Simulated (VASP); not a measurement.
# GdMg3 (Pm-3m) in VASP: single point with PBE

Aim: the single point of GdMg3 with PBE.

All numbers are computed with VASP 6.6.1; they aren't measurements. Logs are shortened: lines on timing, memory, paths and dates and some standing lists are left out, and cuts for length are marked.

## (1) The cell of the first run

The structure is cubic, space group Pm-3m (No. 221). The conventional cell has a = 4.724 Å, b = 4.724 Å, c = 4.724 Å, α = 90.00°, β = 90.00°, γ = 90.00°. Within 4.4 Å of Gd (site symmetry m-3m) lie 12 Mg at 3.34 Å. Within 4.4 Å of Mg (site symmetry 4/mmm) lie 4 Gd at 3.34 Å and 8 Mg at 3.34 Å.

## (2) Single point, PBE, collinear spin, antiferromagnetic start (26.35 Å³/atom)

Input file INCAR:

```
SYSTEM = GdMg3
PREC = Accurate
ENCUT = 600
EDIFF = 1E-6
ISMEAR = 0
SIGMA = 0.05
LREAL = .False.
LASPH = .True.
NELM = 200
ALGO = Normal
ISIF = 2
LWAVE = .False.
LCHARG = .False.
ISPIN = 2
MAGMOM = 8.21 -8.21 0 0 0 0 0 0
LORBIT = 11
LMAXMIX = 6
GGA = PE
NBANDS = 38
GGA_COMPAT = .False.
```

Input file KPOINTS:

```
regular mesh
0
Gamma
  8 8 4
  0 0 0
```

Input file POSCAR:

```
GdMg3
1.0
    4.7238204554      0.0000000000      4.7238204554
    0.0000000000      4.7238204554      4.7238204554
    0.0000000000      0.0000000000      9.4476409108
Gd Mg
2 6
Direct
    0.0000000000      0.0000000000      0.0000000000
    0.0000000000      0.0000000000      0.5000000000
    0.0000000000      0.5000000000      0.0000000000
    0.5000000000      0.5000000000      0.5000000000
    0.5000000000      0.0000000000      0.0000000000
    0.0000000000      0.5000000000      0.5000000000
    0.5000000000      0.5000000000      0.0000000000
    0.5000000000      0.0000000000      0.5000000000
```

Potentials or basis: VASP PAW PBE potentials, release 64 (Gd, Mg).

The run is started by

```bash
> cat potpaw_PBE.64/Gd/POTCAR potpaw_PBE.64/Mg/POTCAR > POTCAR
> mpirun -np 1 vasp_std > vasp.out
```

OUTCAR:

```text
SYSTEM = GdMg3
   PREC = Accurate
   ENCUT = 600
   EDIFF = 1E-6
   ISMEAR = 0
   LREAL = .False.
   LASPH = .True.
   NELM = 200
   ISIF = 2
   ISPIN = 2
   LORBIT = 11
   GGA = PE

 ion  position               nearest neighbor table
   1  0.000  0.000  0.000-   3 3.34   5 3.34   4 3.34   6 3.34   8 3.34   3 3.34   6 3.34   7 3.34
                             5 3.34   7 3.34   8 3.34   4 3.34
   2  0.000  0.000  0.500-   6 3.34   8 3.34   3 3.34   5 3.34   7 3.34   3 3.34   4 3.34   6 3.34
                             4 3.34   5 3.34   8 3.34   7 3.34
   3  0.000  0.500  0.000-   1 3.34   7 3.34   2 3.34   4 3.34   8 3.34   1 3.34   2 3.34   5 3.34
                             4 3.34   5 3.34   7 3.34   8 3.34
   4  0.500  0.500  0.500-   6 3.34   8 3.34   1 3.34   3 3.34   5 3.34   2 3.34   5 3.34   8 3.34
                             2 3.34   3 3.34   6 3.34   1 3.34
   5  0.500  0.000  0.000-   1 3.34   7 3.34   2 3.34   4 3.34   6 3.34   3 3.34   4 3.34   7 3.34
                             1 3.34   2 3.34   3 3.34   6 3.34
   6  0.000  0.500  0.500-   2 3.34   4 3.34   1 3.34   5 3.34   7 3.34   1 3.34   2 3.34   8 3.34
                             4 3.34   7 3.34   8 3.34   5 3.34
   7  0.500  0.500  0.000-   3 3.34   5 3.34   2 3.34   6 3.34   8 3.34   1 3.34   5 3.34   8 3.34
                             1 3.34   3 3.34   6 3.34   2 3.34
   8  0.500  0.000  0.500-   2 3.34   4 3.34   1 3.34   3 3.34   7 3.34   4 3.34   6 3.34   7 3.34
                             1 3.34   2 3.34   6 3.34   3 3.34

  LATTYP: Found a face centered cubic cell.
 ALAT       =     9.4476409108

  Lattice vectors:

 A1 = (   4.7238204554,  -4.7238204554,   0.0000000000)
 A2 = (   4.7238204554,   0.0000000000,   4.7238204554)
 A3 = (   0.0000000000,  -4.7238204554,   4.7238204554)

Analysis of symmetry for initial positions (statically):
=====================================================================
 Subroutine PRICEL returns following result:

  LATTYP: Found a simple cubic cell.
 ALAT       =     4.7238204554
[... 12 lines left out ...]
 Subroutine GETGRP returns: Found 48 space group operations
 (whereof 48 operations were pure point group operations)
 out of a pool of 48 trial point group operations.

The static configuration has the point symmetry O_h .

Analysis of symmetry for dynamics (positions and initial velocities):
=====================================================================
 Subroutine PRICEL returns following result:

  LATTYP: Found a simple cubic cell.
 ALAT       =     4.7238204554
[... 12 lines left out ...]
 Subroutine GETGRP returns: Found 48 space group operations
 (whereof 48 operations were pure point group operations)
 out of a pool of 48 trial point group operations.

The dynamic configuration has the point symmetry O_h .

Analysis of structural, dynamic, and magnetic symmetry:
=====================================================================
 Subroutine PRICEL returns following result:

  LATTYP: Found a simple cubic cell.
 ALAT       =     4.7238204554
[... 12 lines left out ...]
 Subroutine GETGRP returns: Found 48 space group operations
 (whereof 48 operations were pure point group operations)
 out of a pool of 48 trial point group operations.

The overall configuration has the point symmetry O_h .

 Subroutine INISYM returns: Found 48 space group operations
 (whereof 48 operations are pure point group operations),
 and found     2 'primitive' translations

----------------------------------------------------------------------------------------

                                     Primitive cell

  volume of cell :     105.4096

  direct lattice vectors                    reciprocal lattice vectors
     0.000000000 -4.723820455  0.000000000     0.000000000 -0.211693058  0.000000000
     4.723820455  0.000000000  0.000000000     0.211693058  0.000000000  0.000000000
     0.000000000  0.000000000  4.723820455     0.000000000  0.000000000  0.211693058

  length of vectors
     4.723820455  4.723820455  4.723820455     0.211693058  0.211693058  0.211693058

  position of ions in fractional coordinates (direct lattice)
     0.000000000  0.000000000  0.000000000
     0.500000000  0.000000000  0.500000000
     0.500000000  0.500000000  0.000000000
[... 64 lines left out ...]
 SYSTEM =  GdMg3
   PREC   = accura    normal or accurate (medium, high low for compatibility)
   ISTART =      0    job   : 0-new  1-cont  2-samecut
   ICHARG =      2    charge: 1-file 2-atom 10-const
   ISPIN  =      2    spin polarized calculation?
   LNONCOLLINEAR =      F non collinear calculations
   LSORBIT =      F    spin-orbit coupling
   LASPH  =      T    aspherical Exc in radial PAW
   ENCUT  =  600.0 eV  44.10 Ry    6.64 a.u.  13.34 13.34 18.87*2*pi/ulx,y,z
   NELM   =    200;   NELMIN=  2; NELMDL= -5     # of ELM steps
   EDIFF  = 0.1E-05   stopping-criterion for ELM
   LREAL  =      F    real-space projection
   EDIFFG = 0.1E-04   stopping-criterion for IOM
   NSW    =      0    number of steps for IOM
   IBRION =     -1    ionic relax: 0-MD 1-quasi-New 2-CG
   NFREE  =      0    steps in history (QN), initial steepest desc. (CG)
   ISIF   =      2    stress and relaxation
   ISYM   =      2    0-nonsym 1-usesym 2-fastsym
   POTIM  = 0.5000    time-step for ionic-motion
   TEBEG  =    0.0;   TEEND  =   0.0 temperature during run
   PSTRESS=    0.0 pullay stress
   NELECT =      48.0000    total number of electrons
   NUPDOWN=      -1.0000    fix difference up-down
   EMIN   =  10.00;   EMAX   =-10.00  energy-range for DOS
   EFERMI =   0.00;   METHOD = LEGACY
   ISMEAR =     0;   SIGMA  =   0.05  broadening in eV -4-tet -1-fermi 0-gaus
   EFERMI_NEDOS =   21; number of points for ismear=-14 and -15
   IALGO  =     38    algorithm
   IMIX   =      4    mixing-type and parameters
     AMIX     =   0.40;   BMIX     =  1.00
     AMIX_MAG =   1.60;   BMIX_MAG =  1.00
  volume/ion in A,a.u.               =      26.35       177.83
  Fermi-wavevector in a.u.,A,eV,Ry     =   0.999659  1.889082 13.596547  0.999318
  Thomas-Fermi vector in A             =   2.131964
   LORBIT       =     11    0 simple, 1 ext, 2 COOP (PROOUT), +10 PAW based schemes
   GGA     = PE    functional components
   LHFCALC =     F    Hartree Fock is set to
   AEXX    =    0.0000 exact exchange contribution
   IVDW    =     0    specifies the selected vdW correction
   LEPSILON=     F    determine dielectric tensor
   LRPA    =     F    only Hartree local field effects (RPA)
 spin polarized calculation
 Gauss-broadening in eV      SIGMA  =   0.05
  energy-cutoff  :      600.00
  volume of cell :      210.82
 maximum number of plane-waves:      7119
 NGX is ok and might be reduce to    54
   NGX = 27   NGY = 27   NGZ = 37

 number of electron      47.9999998 magnetization      -0.0000000

 number of electron      47.9999998 magnetization       0.0000000

 Free energy of the ion-electron system (eV)
  ---------------------------------------------------
  ext. energy  EPLUGINS =         0.00000000
  ---------------------------------------------------
  free energy    TOTEN  =       -33.08973371 eV

  energy without entropy =      -33.07561315  energy(sigma->0) =      -33.08267343

 E-fermi :   2.1842     XC(G=0):  -8.8302

 val. band max:        2.1801824851   @ k =   0.5000   0.1250   0.0000
 cond. band min:       2.1898205197   @ k =   0.3750   0.3750   0.2500
 fundamental gap:      0.0096380345
 Fermi energy:         2.1841550382

 spin component 1

 k-point     1 :       0.0000    0.0000    0.0000
  band No.  band energies     occupation
      1     -42.9987      1.00000
      2     -39.6730      1.00000
      3     -20.3802      1.00000
      4     -20.3802      1.00000
      5     -20.3802      1.00000
      6     -17.9231      1.00000
[... 730 lines left out ...]
     35       4.3547      0.00000
     36       4.9214      0.00000
 Fermi energy:         2.1841550382

 spin component 2

 k-point     1 :       0.0000    0.0000    0.0000
  band No.  band energies     occupation
      1     -42.9987      1.00000
      2     -39.6730      1.00000
      3     -20.3802      1.00000
      4     -20.3802      1.00000
      5     -20.3802      1.00000
      6     -17.9231      1.00000
[... 730 lines left out ...]
     35       4.3547      0.00000
     36       4.9214      0.00000
 [bands above 36 left out]

------------------------ aborting loop because EDIFF is reached ----------------------------------------

  FORCE on cell =-STRESS in cart. coord.  units (eV):
  Direction    XX          YY          ZZ          XY          YZ          ZX
  --------------------------------------------------------------------------------------
  -------------------------------------------------------------------------------------
  Total       -1.0031414     -1.0031414     -1.0031414      0.0000000      0.0000000      0.0000000
  in kB       -7.6236438     -7.6236438     -7.6236438      0.0000000      0.0000000      0.0000000
  external PRESSURE =      -7.6236438 kB  Pullay stress =       0.0000000 kB

 VOLUME and BASIS-vectors are now :
 -----------------------------------------------------------------------------
  energy-cutoff  :      600.00
  volume of cell :      210.82
      direct lattice vectors                 reciprocal lattice vectors
     4.723820455  0.000000000  4.723820455     0.211693058  0.000000000  0.000000000
     0.000000000  4.723820455  4.723820455     0.000000000  0.211693058  0.000000000
     0.000000000  0.000000000  9.447640911    -0.105846529 -0.105846529  0.105846529

 POSITION                                       TOTAL-FORCE (eV/Angst)
 -----------------------------------------------------------------------------------
      0.00000      0.00000      0.00000         0.000000     -0.000000     -0.000000
      0.00000      0.00000      4.72382         0.000000     -0.000000      0.000000
      0.00000      2.36191      2.36191        -0.000000      0.000000      0.000000
      2.36191      2.36191      9.44764        -0.000000      0.000000      0.000000
      2.36191      0.00000      2.36191        -0.000000      0.000000     -0.000000
      0.00000      2.36191      7.08573        -0.000000      0.000000     -0.000000
      2.36191      2.36191      4.72382        -0.000000      0.000000      0.000000
      2.36191      0.00000      7.08573        -0.000000      0.000000      0.000000
 -----------------------------------------------------------------------------------
    total drift:                                0.000000     -0.000000      0.000000

  FREE ENERGIE OF THE ION-ELECTRON SYSTEM (eV)
  ---------------------------------------------------
  free  energy   TOTEN  =       -33.0897337114 eV

  energy  without entropy=      -33.0756131533  energy(sigma->0) =      -33.08267343

 total charge

# of ion       s       p       d       f       tot
--------------------------------------------------
    1        2.038   5.587   0.592   6.967  15.183
    2        2.038   5.587   0.592   6.967  15.183
    3        0.226   0.116   0.010   0.000   0.352
    4        0.226   0.116   0.010   0.000   0.352
    5        0.226   0.116   0.010   0.000   0.352
    6        0.226   0.116   0.010   0.000   0.352
    7        0.226   0.116   0.010   0.000   0.352
    8        0.226   0.116   0.010   0.000   0.352
--------------------------------------------------
tot          5.430  11.872   1.241  13.935  32.478

 magnetization (x)

# of ion       s       p       d       f       tot
--------------------------------------------------
    1        0.006  -0.062   0.337   6.833   7.114
    2       -0.006   0.062  -0.337  -6.833  -7.114
    3        0.000   0.000   0.000   0.000   0.000
    4        0.000   0.000   0.000   0.000   0.000
    5        0.000   0.000   0.000   0.000   0.000
    6        0.000   0.000   0.000   0.000   0.000
    7        0.000   0.000   0.000   0.000   0.000
    8        0.000   0.000   0.000   0.000   0.000
--------------------------------------------------
tot          0.000   0.000   0.000   0.000   0.000
```

Wall time 68 min (1 thread of Intel Xeon Platinum 8259CL at 2.50GHz (Skylake/Cascade Lake), shared host); peak memory 0.91 GiB.

What came out:

```
Free energy                                           : -33.0897 eV
Pressure                                              : -0.8 GPa
Band gap on the k mesh                                : zero (filled and empty bands overlap)
Net moment                                            : 0.00 μB per cell
Site moments                                          : Gd +7.11, -7.11; Mg +0.00 μB
Valence electrons inside the program's atomic spheres : Gd 15.18; Mg 0.35
```

Levels at points of the mesh, in eV from the Fermi level:
Spin up:
| k point | band 20 | band 21 | band 22 | band 23 | band 24 | band 25 | band 26 | band 27 | band 28 | band 29 |
| --- | --- | --- | --- | --- | --- | --- | --- | --- | --- | --- |
| (0.00, 0.00, 0.00) | -1.21 | -0.75 | -0.75 | -0.29 | -0.29 | -0.29 | 0.55 | 0.55 | 0.55 | 0.61 |
| (0.50, 0.00, 0.00) | -2.13 | -1.97 | -0.14 | -0.03 | -0.03 | 0.57 | 0.59 | 0.60 | 0.60 | 0.61 |
| (0.00, 0.00, 0.50) | -1.47 | -1.47 | -1.46 | -0.88 | 0.07 | 0.07 | 0.59 | 0.61 | 0.61 | 0.61 |
Spin down:
| k point | band 21 | band 22 | band 23 | band 24 | band 25 | band 26 | band 27 | band 28 |
| --- | --- | --- | --- | --- | --- | --- | --- | --- |
| (0.00, 0.00, 0.00) | -0.75 | -0.75 | -0.29 | -0.29 | -0.29 | 0.55 | 0.55 | 0.55 |
| (0.50, 0.00, 0.00) | -1.97 | -0.14 | -0.03 | -0.03 | 0.57 | 0.59 | 0.60 | 0.60 |
| (0.00, 0.00, 0.50) | -1.47 | -1.46 | -0.88 | 0.07 | 0.07 | 0.59 | 0.61 | 0.61 |

Caveat: the antiferromagnetic order is the one typed at the start, and another may lie lower; spin-orbit coupling is left out, which moves the levels of the heavy elements; semilocal functionals describe open f shells poorly, which spoils levels, moments and volumes. The state reached can hang on the start; a lower one may exist.
